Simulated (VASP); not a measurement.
Calculation: PBE GGA, VASP's PBE PAW potentials (set 64) (plane waves; VASP).

VASP input:

### INCAR
```
SYSTEM = AlAs(110) slab
PREC = Normal
ENCUT = 400
EDIFF = 1E-5
NELM = 100
ALGO = Normal
LREAL = .FALSE.
LASPH = .TRUE.
ISMEAR = 0
SIGMA = 0.05
GGA = PE
LMAXMIX = 4
LWAVE = .TRUE.
LCHARG = .FALSE.
NELMIN = 4
LDIPOL = .TRUE.
IDIPOL = 3
DIPOL = 0.5 0.5 0.5
IBRION = 2
ISIF = 2
NSW = 50
EDIFFG = -0.03
```

### POSCAR
```
AlAs(110) slab
1
    5.7324215054     0.0000000000     0.0000000000
    0.0000000000     4.0534337327    -0.0000000000
   -0.0000000000    -0.0000000000    31.4056667410
Al As
8 8
Direct
  0.0000000000   0.0000000000   0.7258670000
  0.5000000000   0.5000000000   0.6613340000
  0.0000000000   0.0000000000   0.5968000000
  0.5000000000   0.5000000000   0.5322670000
  0.0000000000   0.0000000000   0.4677330000
  0.5000000000   0.5000000000   0.4032000000
  0.0000000000   0.0000000000   0.3386660000
  0.5000000000   0.5000000000   0.2741330000
  0.2500000000   0.0000000000   0.6613340000
  0.7500000000   0.5000000000   0.7258670000
  0.2500000000   0.0000000000   0.5322670000
  0.7500000000   0.5000000000   0.5968000000
  0.2500000000   0.0000000000   0.4032000000
  0.7500000000   0.5000000000   0.4677330000
  0.2500000000   0.0000000000   0.2741330000
  0.7500000000   0.5000000000   0.3386660000
```

File KPOINTS:
```
K-points
0
G
4 5 1
```

POTCAR, in this order: Al As (PBE.64 set). Program: vasp_std.

The run wrote:

OUTCAR:
```
 ion  position               nearest neighbor table
   1  0.000  0.000  0.726-   9 2.48  10 2.48  10 2.48
   2  0.500  0.500  0.661-  10 2.48   9 2.48   9 2.48  12 2.48
   3  0.000  0.000  0.597-  11 2.48  12 2.48  12 2.48   9 2.48
   4  0.500  0.500  0.532-  12 2.48  11 2.48  11 2.48  14 2.48
   5  0.000  0.000  0.468-  13 2.48  14 2.48  14 2.48  11 2.48
   6  0.500  0.500  0.403-  14 2.48  13 2.48  13 2.48  16 2.48
   7  0.000  0.000  0.339-  15 2.48  16 2.48  16 2.48  13 2.48
   8  0.500  0.500  0.274-  16 2.48  15 2.48  15 2.48
   9  0.250  0.000  0.661-   1 2.48   2 2.48   2 2.48   3 2.48
  10  0.750  0.500  0.726-   2 2.48   1 2.48   1 2.48
  11  0.250  0.000  0.532-   3 2.48   4 2.48   4 2.48   5 2.48
  12  0.750  0.500  0.597-   4 2.48   3 2.48   3 2.48   2 2.48
  13  0.250  0.000  0.403-   5 2.48   6 2.48   6 2.48   7 2.48
  14  0.750  0.500  0.468-   6 2.48   5 2.48   5 2.48   4 2.48
  15  0.250  0.000  0.274-   7 2.48   8 2.48   8 2.48
  16  0.750  0.500  0.339-   8 2.48   7 2.48   7 2.48   6 2.48
  LATTYP: Found a simple orthorhombic cell.
 ALAT       =     4.0534337327
 B/A-ratio  =     1.4142136972
 C/A-ratio  =     7.7479166583
 Subroutine PRICEL returns:
 Original cell was already a primitive cell.
 Subroutine GETGRP returns: Found  4 space group operations
The static configuration has the point symmetry C_1h.
 The point group associated with its full space group is C_2v.
The dynamic configuration has the point symmetry C_1h.
 Subroutine INISYM returns: Found  4 space group operations
 Subroutine IBZKPT returns following result:
 Found      9 irreducible k-points:

 Following reciprocal coordinates:
            Coordinates               Weight
  0.000000  0.000000  0.000000      1.000000
  0.250000  0.000000  0.000000      2.000000
  0.500000  0.000000  0.000000      1.000000
  0.000000  0.200000  0.000000      2.000000
  0.250000  0.200000  0.000000      4.000000
  0.500000  0.200000  0.000000      2.000000
  0.000000  0.400000  0.000000      2.000000
...
```

**OSZICAR**
```
...
       N       E                     dE             d eps       ncg     rms          rms(c)
DAV:   1    -0.728405748787E+02   -0.11653E+00   -0.12043E+01   739   0.129E+01    0.116E+00
DAV:   2    -0.728953828394E+02   -0.54808E-01   -0.74685E-01   924   0.287E+00    0.510E-01
DAV:   3    -0.728980912478E+02   -0.27084E-02   -0.44986E-02   868   0.809E-01    0.383E-01
DAV:   4    -0.728985311463E+02   -0.43990E-03   -0.55554E-03   908   0.300E-01    0.175E-01
DAV:   5    -0.728993405018E+02   -0.80936E-03   -0.23709E-03   884   0.181E-01    0.718E-02
DAV:   6    -0.728993634461E+02   -0.22944E-04   -0.26063E-04   972   0.628E-02    0.476E-02
DAV:   7    -0.728994195382E+02   -0.56092E-04   -0.27455E-04   851   0.519E-02    0.187E-02
DAV:   8    -0.728994690260E+02   -0.49488E-04   -0.35778E-05   715   0.255E-02    0.799E-03
DAV:   9    -0.728994890627E+02   -0.20037E-04   -0.52092E-06   561   0.921E-03    0.454E-03
DAV:  10    -0.728995226913E+02   -0.33629E-04   -0.67232E-06   562   0.771E-03    0.158E-03
DAV:  11    -0.728995294344E+02   -0.67431E-05   -0.98434E-07   495   0.355E-03
   5 F= -.72899529E+02 E0= -.72899529E+02  d E =-.499120E+00
       N       E                     dE             d eps       ncg     rms          rms(c)
DAV:   1    -0.729259432611E+02   -0.26421E-01   -0.38603E+00   738   0.734E+00    0.646E-01
DAV:   2    -0.729484464165E+02   -0.22503E-01   -0.27933E-01   907   0.178E+00    0.304E-01
DAV:   3    -0.729475637206E+02    0.88270E-03   -0.83417E-03   964   0.381E-01    0.198E-01
DAV:   4    -0.729473097065E+02    0.25401E-03   -0.19660E-03   892   0.174E-01    0.842E-02
DAV:   5    -0.729474147565E+02   -0.10505E-03   -0.55936E-04   899   0.876E-02    0.367E-02
DAV:   6    -0.729474261656E+02   -0.11409E-04   -0.45990E-05   876   0.243E-02    0.250E-02
DAV:   7    -0.729474306203E+02   -0.44547E-05   -0.16839E-05   562   0.159E-02
   6 F= -.72947431E+02 E0= -.72947431E+02  d E =-.479012E-01
       N       E                     dE             d eps       ncg     rms          rms(c)
DAV:   1    -0.729475779369E+02   -0.15177E-03   -0.16394E-02   740   0.478E-01    0.423E-02
DAV:   2    -0.729476653768E+02   -0.87440E-04   -0.11183E-03   924   0.113E-01    0.199E-02
DAV:   3    -0.729476624443E+02    0.29325E-05   -0.38457E-05   772   0.263E-02    0.118E-02
DAV:   4    -0.729476627309E+02   -0.28660E-06   -0.96146E-06   467   0.131E-02
   7 F= -.72947663E+02 E0= -.72947663E+02  d E =-.481333E-01
       N       E                     dE             d eps       ncg     rms          rms(c)
DAV:   1    -0.729627259071E+02   -0.15063E-01   -0.39968E-01   738   0.251E+00    0.187E-01
DAV:   2    -0.729646352827E+02   -0.19094E-02   -0.22009E-02   908   0.519E-01    0.905E-02
DAV:   3    -0.729646419191E+02   -0.66364E-05   -0.62014E-04  1020   0.112E-01    0.628E-02
DAV:   4    -0.729646604084E+02   -0.18489E-04   -0.21581E-04   906   0.558E-02    0.243E-02
DAV:   5    -0.729646735497E+02   -0.13141E-04   -0.41946E-05   780   0.261E-02    0.149E-02
DAV:   6    -0.729646740455E+02   -0.49572E-06   -0.51483E-06   470   0.103E-02
   8 F= -.72964674E+02 E0= -.72964674E+02  d E =-.170113E-01
       N       E                     dE             d eps       ncg     rms          rms(c)
DAV:   1    -0.729703722238E+02   -0.56987E-02   -0.15142E+00   738   0.489E+00    0.372E-01
DAV:   2    -0.729777103078E+02   -0.73381E-02   -0.84275E-02   908   0.101E+00    0.177E-01
DAV:   3    -0.729777310028E+02   -0.20695E-04   -0.23167E-03  1020   0.218E-01    0.124E-01
DAV:   4    -0.729777985140E+02   -0.67511E-04   -0.87931E-04   898   0.112E-01    0.461E-02
DAV:   5    -0.729778424806E+02   -0.43967E-04   -0.17223E-04   884   0.521E-02    0.298E-02
DAV:   6    -0.729778433640E+02   -0.88333E-06   -0.19828E-05   660   0.188E-02
   9 F= -.72977843E+02 E0= -.72977843E+02  d E =-.301806E-01
       N       E                     dE             d eps       ncg     rms          rms(c)
DAV:   1    -0.729861785581E+02   -0.83361E-02   -0.43687E-01   739   0.258E+00    0.205E-01
DAV:   2    -0.729882108963E+02   -0.20323E-02   -0.25635E-02   900   0.594E-01    0.101E-01
DAV:   3    -0.729882763568E+02   -0.65461E-04   -0.16245E-03  1052   0.158E-01    0.666E-02
DAV:   4    -0.729882727109E+02    0.36460E-05   -0.92928E-05   876   0.435E-02
  10 F= -.72988273E+02 E0= -.72988273E+02  d E =-.104293E-01
       N       E                     dE             d eps       ncg     rms          rms(c)
DAV:   1    -0.729889307507E+02   -0.65439E-03   -0.14241E-01   740   0.148E+00    0.122E-01
DAV:   2    -0.729895525866E+02   -0.62184E-03   -0.79759E-03   900   0.336E-01    0.651E-02
DAV:   3    -0.729895945874E+02   -0.42001E-04   -0.63146E-04  1043   0.960E-02    0.381E-02
DAV:   4    -0.729896012875E+02   -0.67001E-05   -0.27146E-05   699   0.253E-02
  11 F= -.72989601E+02 E0= -.72989601E+02  d E =-.117579E-01
       N       E                     dE             d eps       ncg     rms          rms(c)
DAV:   1    -0.729919053954E+02   -0.23108E-02   -0.13659E-01   740   0.140E+00    0.112E-01
DAV:   2    -0.729926649006E+02   -0.75951E-03   -0.88691E-03   899   0.310E-01    0.486E-02
DAV:   3    -0.729926452128E+02    0.19688E-04   -0.19666E-04   955   0.593E-02    0.323E-02
DAV:   4    -0.729926355824E+02    0.96304E-05   -0.63455E-05   898   0.298E-02
  12 F= -.72992636E+02 E0= -.72992636E+02  d E =-.303429E-02
       N       E                     dE             d eps       ncg     rms          rms(c)
DAV:   1    -0.729929014272E+02   -0.25621E-03   -0.17719E-01   740   0.159E+00    0.129E-01
DAV:   2    -0.729938807037E+02   -0.97928E-03   -0.11599E-02   899   0.354E-01    0.568E-02
DAV:   3    -0.729938551291E+02    0.25575E-04   -0.28771E-04   947   0.703E-02    0.365E-02
DAV:   4    -0.729938409384E+02    0.14191E-04   -0.66116E-05   898   0.309E-02    0.145E-02
DAV:   5    -0.729938444153E+02   -0.34769E-05   -0.18538E-05   630   0.170E-02
  13 F= -.72993844E+02 E0= -.72993844E+02  d E =-.424313E-02
       N       E                     dE             d eps       ncg     rms          rms(c)
DAV:   1    -0.729961507014E+02   -0.23098E-02   -0.12793E-01   741   0.138E+00    0.113E-01
DAV:   2    -0.729968412334E+02   -0.69053E-03   -0.76227E-03   907   0.300E-01    0.526E-02
DAV:   3    -0.729968228075E+02    0.18426E-04   -0.16768E-04   955   0.626E-02    0.360E-02
DAV:   4    -0.729968204126E+02    0.23949E-05   -0.10411E-04   889   0.386E-02    0.124E-02
DAV:   5    -0.729968248602E+02   -0.44476E-05   -0.18690E-05   572   0.181E-02
  14 F= -.72996825E+02 E0= -.72996825E+02  d E =-.298044E-02
       N       E                     dE             d eps       ncg     rms          rms(c)
DAV:   1    -0.729971248910E+02   -0.30448E-03   -0.17849E-01   741   0.163E+00    0.135E-01
DAV:   2    -0.729980946939E+02   -0.96980E-03   -0.10692E-02   907   0.355E-01    0.625E-02
DAV:   3    -0.729980720548E+02    0.22639E-04   -0.23866E-04   955   0.741E-02    0.423E-02
DAV:   4    -0.729980688468E+02    0.32080E-05   -0.13378E-04   906   0.440E-02    0.153E-02
DAV:   5    -0.729980745982E+02   -0.57514E-05   -0.24816E-05   639   0.207E-02
  15 F= -.72998075E+02 E0= -.72998075E+02  d E =-.423018E-02
       N       E                     dE             d eps       ncg     rms          rms(c)
DAV:   1    -0.729984576748E+02   -0.38883E-03   -0.13582E-01   738   0.135E+00    0.112E-01
DAV:   2    -0.729992574616E+02   -0.79979E-03   -0.93145E-03   899   0.317E-01    0.475E-02
DAV:   3    -0.729992260654E+02    0.31396E-04   -0.19366E-04   962   0.637E-02    0.311E-02
DAV:   4    -0.729992158457E+02    0.10220E-04   -0.88399E-05   890   0.355E-02    0.108E-02
DAV:   5    -0.729992189211E+02   -0.30754E-05   -0.16579E-05   507   0.163E-02
  16 F= -.72999219E+02 E0= -.72999219E+02  d E =-.114432E-02
```

OUTCAR:
```
------------------------ aborting loop because EDIFF is reached ----------------------------------------
  FORCE on cell =-STRESS in cart. coord.  units (eV):
  Direction    XX          YY          ZZ          XY          YZ          ZX
  --------------------------------------------------------------------------------------
  Total       -1.4760250     -2.3632668     -0.6199370      0.0000000      0.0000000      0.0000000
  in kB       -3.2406720     -5.1886471     -1.3610964      0.0000000      0.0000000      0.0000000
  external PRESSURE =      -3.2634718 kB  Pullay stress =       0.0000000 kB
  volume of cell :      729.74
      direct lattice vectors                 reciprocal lattice vectors
     5.732421505  0.000000000  0.000000000     0.174446349  0.000000000  0.000000000
     0.000000000  4.053433733  0.000000000     0.000000000  0.246704416  0.000000000
     0.000000000  0.000000000 31.405666741     0.000000000  0.000000000  0.031841387
  FREE ENERGIE OF THE ION-ELECTRON SYSTEM (eV)
  ---------------------------------------------------
  free  energy   TOTEN  =       -72.9992189211 eV

  energy  without entropy=      -72.9992189211  energy(sigma->0) =      -72.99921892

 reached required accuracy - stopping structural energy minimisation
```
(Selected blocks of OUTCAR.)

CONTCAR:
```
AlAs(110) slab
   1.00000000000000
     5.7324215053999996    0.0000000000000000    0.0000000000000000
     0.0000000000000000    4.0534337327000003    0.0000000000000000
     0.0000000000000000    0.0000000000000000   31.4056667410000010
  Al              As
     8     8
Direct
     0.9369158507826456    0.0000000000000000    0.7102677491769726
     0.5178761569262502    0.5000000000000000    0.6651372565058989
     0.0120181164568168    0.0000000000000000    0.5959700353339588
     0.5115693400413583    0.5000000000000000    0.5332672164833365
     0.0115693400413582    0.0000000000000000    0.4667327835166631
     0.5120181164568167    0.5000000000000000    0.4040299646660411
     0.0178761569262505    0.0000000000000000    0.3348627434941012
     0.4369158507826458    0.5000000000000000    0.2897322508230273
     0.2665516249501707    0.0000000000000000    0.6608033298860193
     0.7346765622859802    0.5000000000000000    0.7337501690234753
     0.2611826240496609    0.0000000000000000    0.5315055752235096
     0.7592097245071168    0.5000000000000000    0.5982108114846332
     0.2592097245071167    0.0000000000000000    0.4017891885153669
     0.7611826240496610    0.5000000000000000    0.4684944247764903
     0.2346765622859804    0.0000000000000000    0.2662498309765249
     0.7665516249501706    0.5000000000000000    0.3391966701139806
```

The cell is a thin slab with vacuum, built from AlAs (zinc blende): (110) face.
